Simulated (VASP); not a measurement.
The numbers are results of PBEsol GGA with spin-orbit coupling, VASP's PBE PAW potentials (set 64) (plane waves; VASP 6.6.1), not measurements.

The input files of a VASP run:

File KPOINTS:
```
K-points
0
G
10 10 10
0 0 0
```

**INCAR**
```
ALGO = Normal
EDIFF = 1E-6
ENCUT = 300
GGA = PS
GGA_COMPAT = .FALSE.
ISIF = 2
ISMEAR = 0
LASPH = .TRUE.
LCHARG = .FALSE.
LMAXMIX = 6
LNONCOLLINEAR = .TRUE.
LORBIT = 11
LREAL = .FALSE.
LSORBIT = .TRUE.
LWAVE = .FALSE.
MAGMOM = 6*0.0
NELM = 100
PREC = Accurate
SIGMA = 0.136
SYSTEM = HfRh
```

POSCAR:
```
HfRh
1
    3.2786160000     0.0000000000     0.0000000000
    0.0000000000     3.2786160000     0.0000000000
    0.0000000000     0.0000000000     3.2786160000
Hf Rh
1 1
Direct
  0.0000000000   0.0000000000   0.0000000000
  0.5000000000   0.5000000000   0.5000000000
```

POTCAR, in this order: Hf_pv Rh_pv (PBE.64 set). Program: vasp_ncl.

The resulting files:

OSZICAR:
```
       N       E                     dE             d eps       ncg     rms          rms(c)
DAV:   1     0.153643943824E+03    0.15364E+03   -0.11245E+04  3984   0.110E+03
DAV:   2    -0.161281000232E+02   -0.16977E+03   -0.16265E+03  4128   0.370E+02
DAV:   3    -0.220353280608E+02   -0.59072E+01   -0.57827E+01  4408   0.650E+01
DAV:   4    -0.221243341971E+02   -0.89006E-01   -0.88925E-01  4040   0.775E+00
DAV:   5    -0.221261490641E+02   -0.18149E-02   -0.18141E-02  4464   0.960E-01    0.619E+01
DAV:   6    -0.213501342299E+02    0.77601E+00   -0.12627E+00  3928   0.109E+01    0.352E+01
DAV:   7    -0.212361110135E+02    0.11402E+00   -0.99460E-01  4008   0.595E+00    0.213E+01
DAV:   8    -0.211905641655E+02    0.45547E-01   -0.94683E-01  4080   0.908E+00    0.279E+00
DAV:   9    -0.211429384997E+02    0.47626E-01   -0.19764E-01  4200   0.429E+00    0.137E+00
DAV:  10    -0.211373494730E+02    0.55890E-02   -0.19774E-02  4112   0.111E+00    0.379E-01
DAV:  11    -0.211372974317E+02    0.52041E-04   -0.10298E-03  4552   0.252E-01    0.141E-01
DAV:  12    -0.211372805222E+02    0.16909E-04   -0.38146E-05  3920   0.644E-02    0.648E-02
DAV:  13    -0.211372812072E+02   -0.68503E-06   -0.38985E-06  4176   0.178E-02
   1 F= -.21137281E+02 E0= -.21128161E+02  d E =-.182398E-01  mag=    -0.0000     0.0000    -0.0000
```

OUTCAR:
```
------------------------ aborting loop because EDIFF is reached ----------------------------------------
  FORCE on cell =-STRESS in cart. coord.  units (eV):
  Direction    XX          YY          ZZ          XY          YZ          ZX
  --------------------------------------------------------------------------------------
  Total       -1.9549728     -1.9549728     -1.9549728      0.0000000      0.0000000      0.0000000
  in kB      -88.8750036    -88.8750036    -88.8750036      0.0000000      0.0000000      0.0000000
  external PRESSURE =     -88.8750036 kB  Pullay stress =       0.0000000 kB
  volume of cell :       35.24
      direct lattice vectors                 reciprocal lattice vectors
     3.278616000  0.000000000  0.000000000     0.305006747  0.000000000  0.000000000
     0.000000000  3.278616000  0.000000000     0.000000000  0.305006747  0.000000000
     0.000000000  0.000000000  3.278616000     0.000000000  0.000000000  0.305006747
  FREE ENERGIE OF THE ION-ELECTRON SYSTEM (eV)
  ---------------------------------------------------
  free  energy   TOTEN  =       -21.1372812072 eV

  energy  without entropy=      -21.1190414374  energy(sigma->0) =      -21.12816132

 total charge

# of ion       s       p       d       tot
------------------------------------------
    1        0.381   6.535   1.488   8.404
    2        0.435   6.235   7.182  13.852
--------------------------------------------------
tot          0.815  12.770   8.670  22.255

 magnetization (x)

# of ion       s       p       d       tot
------------------------------------------
    1        0.000   0.000  -0.000  -0.000
    2        0.000   0.000  -0.000   0.000
--------------------------------------------------
tot          0.000   0.000  -0.000  -0.000

 magnetization (y)

# of ion       s       p       d       tot
------------------------------------------
    1        0.000   0.000  -0.000   0.000
    2        0.000   0.000   0.000   0.000
--------------------------------------------------
tot          0.000   0.000   0.000   0.000

 magnetization (z)

# of ion       s       p       d       tot
------------------------------------------
    1       -0.000   0.000   0.000  -0.000
    2        0.000  -0.000   0.000   0.000
--------------------------------------------------
tot         -0.000  -0.000   0.000  -0.000

 Ion:    1  E_soc:     -1.3482245

 Ion:    2  E_soc:     -0.3129515
```
(Selected blocks of OUTCAR.)

At this cut-off the stress carries a Pulay error, which pulls relaxed volumes low.

The structure comes from a computed database's HfRh entry, with the cell scaled from the entry's own size, so the pressure partly reflects that scaling; how it stands against other phases isn't given here. The cell was not relaxed at this level. The run is one of a series of settings (GGA_COMPAT = .FALSE., LNONCOLLINEAR = .TRUE., LSORBIT = .TRUE., MAGMOM = 0.0 0.0 0.0 0.0 0.0 0.0, program vasp_ncl against the base run), some of them coarse on purpose.
